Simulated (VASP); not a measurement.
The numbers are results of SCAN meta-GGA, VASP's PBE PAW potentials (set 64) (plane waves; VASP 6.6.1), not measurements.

Input for VASP

### POSCAR
```
YbSe
1.0
  0.0000000000   2.9660000000   2.9660000000
  2.9660000000   0.0000000000   2.9660000000
  2.9660000000   2.9660000000   0.0000000000
Yb Se
1 1
Cartesian
  2.9660000000   2.9660000000   2.9660000000
  0.0000000000   0.0000000000   0.0000000000
```

INCAR:
```
NSW = 60   # most ionic steps
ALGO = Normal
LREAL = .FALSE.   # projection in real space or not
LCHARG = .FALSE.
SIGMA = 0.05
EDIFFG = -0.01   # ionic stop
METAGGA = SCAN
SYSTEM = YbSe
LMIXTAU = .TRUE.
IBRION = 2   # conjugate gradients
ISMEAR = 0
NELM = 100   # most electronic steps
LASPH = .TRUE.   # aspherical one-centre terms
EDIFF = 1E-6   # SCF stop (eV)
LMAXMIX = 6   # l cut-off of mixed one-centre charges
ENCUT = 400   # plane-wave cut-off (eV)
PREC = Accurate
LWAVE = .FALSE.
ISIF = 3
```

### KPOINTS
```
Automatic mesh
0
Gamma
7 7 7
0 0 0
```

POTCAR, in this order: Yb_2 Se (PBE.64 set). Program: vasp_std.

Output of the run:

OUTCAR:
```
 ion  position               nearest neighbor table
   1  0.500  0.500  0.500-   2 2.97   2 2.97   2 2.97   2 2.97   2 2.97   2 2.97
   2  0.000  0.000  0.000-   1 2.97   1 2.97   1 2.97   1 2.97   1 2.97   1 2.97
  LATTYP: Found a face centered cubic cell.
 ALAT       =     5.9320000000
 Subroutine PRICEL returns:
 Original cell was already a primitive cell.
 Subroutine GETGRP returns: Found 48 space group operations
The static configuration has the point symmetry O_h .
The dynamic configuration has the point symmetry O_h .
 Subroutine INISYM returns: Found 48 space group operations
 Subroutine IBZKPT returns following result:
 Found     20 irreducible k-points:

 Following reciprocal coordinates:
            Coordinates               Weight
  0.000000  0.000000  0.000000      1.000000
  0.142857  0.000000  0.000000      8.000000
  0.285714  0.000000  0.000000      8.000000
  0.428571  0.000000  0.000000      8.000000
  0.142857  0.142857  0.000000      6.000000
  0.285714  0.142857  0.000000     24.000000
  0.428571  0.142857  0.000000     24.000000
 -0.428571  0.142857  0.000000     24.000000
 -0.285714  0.142857  0.000000     24.000000
 -0.142857  0.142857  0.000000     12.000000
  0.285714  0.285714  0.000000      6.000000
  0.428571  0.285714  0.000000     24.000000
 -0.428571  0.285714  0.000000     24.000000
 -0.285714  0.285714  0.000000     12.000000
  0.428571  0.428571  0.000000      6.000000
 -0.428571  0.428571  0.000000     12.000000
  0.428571  0.285714  0.142857     24.000000
 -0.428571  0.285714  0.142857     48.000000
 -0.428571  0.428571  0.142857     24.000000
 -0.285714  0.428571  0.142857     24.000000
   k-points           NKPTS =     20   k-points in BZ     NKDIM =     20   number of bands    NBANDS=     11
   number of dos      NEDOS =    301   number of ions     NIONS =      2
   total plane-waves  NPLWV =  21952
   dimension x,y,z NGX =    28 NGY =   28 NGZ =   28
...
```

**OSZICAR**
```
       N       E                     dE             d eps       ncg     rms          rms(c)
DAV:   1    -0.305773560329E+02   -0.30577E+02   -0.57950E+03   440   0.975E+02
DAV:   2    -0.742300620817E+02   -0.43653E+02   -0.41317E+02   559   0.185E+02
DAV:   3    -0.761120015692E+02   -0.18819E+01   -0.18758E+01   555   0.286E+01
DAV:   4    -0.761269290179E+02   -0.14927E-01   -0.14917E-01   537   0.289E+00
DAV:   5    -0.761270624791E+02   -0.13346E-03   -0.13345E-03   575   0.268E-01    0.134E+01
DAV:   6    -0.751643157724E+02    0.96275E+00   -0.15099E+00   501   0.113E+01    0.823E+00
DAV:   7    -0.752786960176E+02   -0.11438E+00   -0.24405E-01   482   0.507E+00    0.175E+00
DAV:   8    -0.753932366107E+02   -0.11454E+00   -0.28339E-01   473   0.538E+00    0.730E-01
DAV:   9    -0.751750776827E+02    0.21816E+00   -0.15334E-01   455   0.339E+00    0.523E-01
DAV:  10    -0.753703883979E+02   -0.19531E+00   -0.87369E-02   440   0.268E+00    0.229E-01
DAV:  11    -0.753731837928E+02   -0.27954E-02   -0.27844E-03   523   0.573E-01    0.189E-01
DAV:  12    -0.753689247712E+02    0.42590E-02   -0.20949E-03   443   0.498E-01    0.171E-01
DAV:  13    -0.753700090663E+02   -0.10843E-02   -0.14401E-03   503   0.227E-01    0.113E-01
DAV:  14    -0.753738083043E+02   -0.37992E-02   -0.26658E-03   440   0.586E-01    0.194E-01
DAV:  15    -0.753737435374E+02    0.64767E-04   -0.11172E-04   528   0.113E-01    0.237E-01
DAV:  16    -0.753736423949E+02    0.10114E-03   -0.30341E-05   470   0.621E-02    0.199E-01
DAV:  17    -0.753736569466E+02   -0.14552E-04   -0.10576E-03   458   0.271E-01    0.306E-02
DAV:  18    -0.753736843848E+02   -0.27438E-04   -0.62704E-05   464   0.842E-02    0.119E-02
DAV:  19    -0.753736926812E+02   -0.82964E-05   -0.98143E-06   488   0.399E-02    0.634E-03
DAV:  20    -0.753737223229E+02   -0.29642E-04   -0.77718E-06   452   0.364E-02    0.211E-03
DAV:  21    -0.753737178224E+02    0.45005E-05   -0.35269E-06   458   0.229E-02    0.308E-03
DAV:  22    -0.753737252297E+02   -0.74073E-05   -0.32603E-07   297   0.649E-03    0.124E-03
DAV:  23    -0.753737225416E+02    0.26880E-05   -0.12277E-07   241   0.401E-03    0.393E-04
DAV:  24    -0.753737222723E+02    0.26929E-06   -0.66130E-08   235   0.275E-03
   1 F= -.75373722E+02 E0= -.75373722E+02  d E =-.753737E+02
       N       E                     dE             d eps       ncg     rms          rms(c)
DAV:   1    -0.756787758636E+02   -0.30505E+00   -0.53471E+00   440   0.190E+01    0.377E+00
DAV:   2    -0.754605739052E+02    0.21820E+00   -0.28674E-01   452   0.426E+00    0.164E+00
DAV:   3    -0.753941582862E+02    0.66416E-01   -0.11635E-01   455   0.286E+00    0.749E-01
DAV:   4    -0.753928021289E+02    0.13562E-02   -0.85800E-03   502   0.112E+00    0.459E-01
DAV:   5    -0.753922847921E+02    0.51734E-03   -0.88602E-03   458   0.112E+00    0.120E-01
DAV:   6    -0.753945246194E+02   -0.22398E-02   -0.24686E-03   446   0.663E-01    0.677E-02
DAV:   7    -0.753945649977E+02   -0.40378E-04   -0.20531E-04   500   0.114E-01    0.226E-02
DAV:   8    -0.753948446862E+02   -0.27969E-03   -0.92399E-05   446   0.112E-01    0.189E-02
DAV:   9    -0.753948504188E+02   -0.57326E-05   -0.40207E-05   440   0.793E-02    0.552E-03
DAV:  10    -0.753948482884E+02    0.21304E-05   -0.27879E-06   482   0.174E-02    0.171E-03
DAV:  11    -0.753948340456E+02    0.14243E-04   -0.43895E-07   332   0.894E-03    0.392E-04
DAV:  12    -0.753948382140E+02   -0.41685E-05   -0.71697E-08   220   0.366E-03    0.304E-04
DAV:  13    -0.753948366017E+02    0.16123E-05   -0.71449E-09   220   0.106E-03    0.215E-04
DAV:  14    -0.753948365271E+02    0.74578E-07   -0.30351E-09   220   0.530E-04
   2 F= -.75394837E+02 E0= -.75394837E+02  d E =-.211143E-01
       N       E                     dE             d eps       ncg     rms          rms(c)
DAV:   1    -0.754267438574E+02   -0.31907E-01   -0.59218E-01   440   0.645E+00    0.123E+00
DAV:   2    -0.754073794480E+02    0.19364E-01   -0.29979E-02   449   0.142E+00    0.581E-01
DAV:   3    -0.754024002570E+02    0.49792E-02   -0.13349E-02   455   0.964E-01    0.241E-01
DAV:   4    -0.754017381662E+02    0.66209E-03   -0.10613E-03   488   0.410E-01    0.133E-01
DAV:   5    -0.754015831721E+02    0.15499E-03   -0.12877E-03   461   0.421E-01    0.456E-02
DAV:   6    -0.754016688376E+02   -0.85665E-04   -0.28354E-04   446   0.228E-01    0.303E-02
DAV:   7    -0.754017342321E+02   -0.65395E-04   -0.22873E-05   509   0.417E-02    0.139E-02
DAV:   8    -0.754015927095E+02    0.14152E-03   -0.23653E-05   446   0.642E-02    0.232E-03
DAV:   9    -0.754016375322E+02   -0.44823E-04   -0.42155E-06   455   0.258E-02    0.835E-04
DAV:  10    -0.754016168172E+02    0.20715E-04   -0.10087E-06   440   0.126E-02    0.116E-03
DAV:  11    -0.754016245022E+02   -0.76850E-05   -0.91140E-08   220   0.417E-03    0.723E-04
DAV:  12    -0.754016222499E+02    0.22523E-05   -0.27532E-08   220   0.168E-03    0.191E-04
DAV:  13    -0.754016230341E+02   -0.78422E-06   -0.51334E-09   220   0.655E-04
   3 F= -.75401623E+02 E0= -.75401623E+02  d E =-.279008E-01
       N       E                     dE             d eps       ncg     rms          rms(c)
DAV:   1    -0.754029709084E+02   -0.13487E-02   -0.22546E-02   440   0.125E+00    0.241E-01
DAV:   2    -0.754018059169E+02    0.11650E-02   -0.11694E-03   452   0.279E-01    0.110E-01
DAV:   3    -0.754012228035E+02    0.58311E-03   -0.49736E-04   458   0.186E-01    0.470E-02
DAV:   4    -0.754013016366E+02   -0.78833E-04   -0.38427E-05   502   0.771E-02    0.272E-02
DAV:   5    -0.754012868492E+02    0.14787E-04   -0.44134E-05   458   0.787E-02    0.848E-03
DAV:   6    -0.754013591588E+02   -0.72310E-04   -0.11209E-05   443   0.455E-02    0.529E-03
DAV:   7    -0.754013471490E+02    0.12010E-04   -0.11184E-06   366   0.907E-03    0.177E-03
DAV:   8    -0.754013757836E+02   -0.28635E-04   -0.63789E-07   352   0.990E-03    0.512E-04
DAV:   9    -0.754013698435E+02    0.59402E-05   -0.22301E-07   250   0.608E-03    0.105E-04
DAV:  10    -0.754013726335E+02   -0.27901E-05   -0.26878E-08   220   0.183E-03    0.117E-04
DAV:  11    -0.754013724150E+02    0.21854E-06   -0.12637E-09   220   0.436E-04
   4 F= -.75401372E+02 E0= -.75401372E+02  d E =-.276501E-01
```

OUTCAR:
```
------------------------ aborting loop because EDIFF is reached ----------------------------------------
  FORCE on cell =-STRESS in cart. coord.  units (eV):
  Direction    XX          YY          ZZ          XY          YZ          ZX
  --------------------------------------------------------------------------------------
  Total       -0.0000167     -0.0000167     -0.0000167     -0.0000000      0.0000000      0.0000000
  in kB       -0.0005425     -0.0005425     -0.0005425     -0.0000000      0.0000000      0.0000000
  external PRESSURE =      -0.0005425 kB  Pullay stress =       0.0000000 kB
  volume of cell :       49.26
      direct lattice vectors                 reciprocal lattice vectors
    -0.000000000  2.909509189  2.909509189    -0.171850291  0.171850291  0.171850291
     2.909509189 -0.000000000  2.909509189     0.171850291 -0.171850291  0.171850291
     2.909509189  2.909509189  0.000000000     0.171850291  0.171850291 -0.171850291
 POSITION                                       TOTAL-FORCE (eV/Angst)
 -----------------------------------------------------------------------------------
      2.90951      2.90951      2.90951        -0.000000     -0.000000     -0.000000
      5.81902      5.81902      5.81902         0.000000      0.000000      0.000000
 -----------------------------------------------------------------------------------
    total drift:                                0.000000      0.000000      0.000000
  FREE ENERGIE OF THE ION-ELECTRON SYSTEM (eV)
  ---------------------------------------------------
  free  energy   TOTEN  =       -75.4013724150 eV

  energy  without entropy=      -75.4013724150  energy(sigma->0) =      -75.40137241

 reached required accuracy - stopping structural energy minimisation
```
(Selected blocks of OUTCAR.)

CONTCAR:
```
YbSe
   1.00000000000000
    -0.0000000000000000    2.9095091888452398    2.9095091888452398
     2.9095091888452398   -0.0000000000000000    2.9095091888452398
     2.9095091888452398    2.9095091888452398    0.0000000000000000
  Yb              Se
     1     1
Direct
     0.5000000000000000    0.5000000000000000    0.5000000000000000
     1.0000000000000000    1.0000000000000000    1.0000000000000000
```

File OUTCAR:
```
 val. band max:        1.6306637597   @ k =   0.0000   0.0000   0.0000

 cond. band min:       3.9048961126   @ k =   0.4286   0.4286   0.0000


 Fermi energy:         1.9274725640

 k-point     1 :       0.0000    0.0000    0.0000
  band No.  band energies     occupation
      1     -19.3459      2.00000
      2     -19.3459      2.00000
      3     -19.3457      2.00000
      4     -10.9436      2.00000
      5       1.6306      2.00000
      6       1.6306      2.00000
      7       1.6307      2.00000
      8       5.4598      0.00000
      9       6.0476      0.00000
     10       6.0476      0.00000
     11       6.0476      0.00000

 k-point     2 :       0.1429    0.0000    0.0000
  band No.  band energies     occupation
      1     -19.3926      2.00000
      2     -19.3485      2.00000
      3     -19.3483      2.00000
      4     -10.7619      2.00000
      5       0.5481      2.00000
      6       1.2452      2.00000
      7       1.2453      2.00000
      8       5.8832      0.00000
      9       6.4356      0.00000
     10       6.4357      0.00000
     11       6.9095      0.00000

 k-point     3 :       0.2857    0.0000    0.0000
  band No.  band energies     occupation
      1     -19.4937      2.00000
      2     -19.3541      2.00000
      3     -19.3539      2.00000
      4     -10.3263      2.00000
      5      -1.0438      2.00000
      6       0.5880      2.00000
      7       0.5881      2.00000
      8       6.1449      0.00000
      9       7.4343      0.00000
     10       7.4344      0.00000
     11       8.9732      0.00000

 k-point     4 :       0.4286    0.0000    0.0000
  band No.  band energies     occupation
      1     -19.5714      2.00000
      2     -19.3586      2.00000
      3     -19.3585      2.00000
      4      -9.9389      2.00000
      5      -2.0506      2.00000
      6       0.1754      2.00000
      7       0.1754      2.00000
      8       6.8510      0.00000
      9       8.7980      0.00000
...
```

The 4f electrons are frozen in the core of the lanthanide potential, so 4f levels, which can set the real gap, are missing. The 4f shell of divalent Yb is full and has no moment. The k-mesh misses the X point, so the conduction band minimum printed is only the lowest value on the mesh. Energy and stress use the plane-wave basis of the starting cell.

The structure comes from a measured YbSe entry (Fm-3m) of the Crystallography Open Database, whose conditions weren't checked. This run relaxes it. Symmetry was kept, so distortions that lower it aren't found.
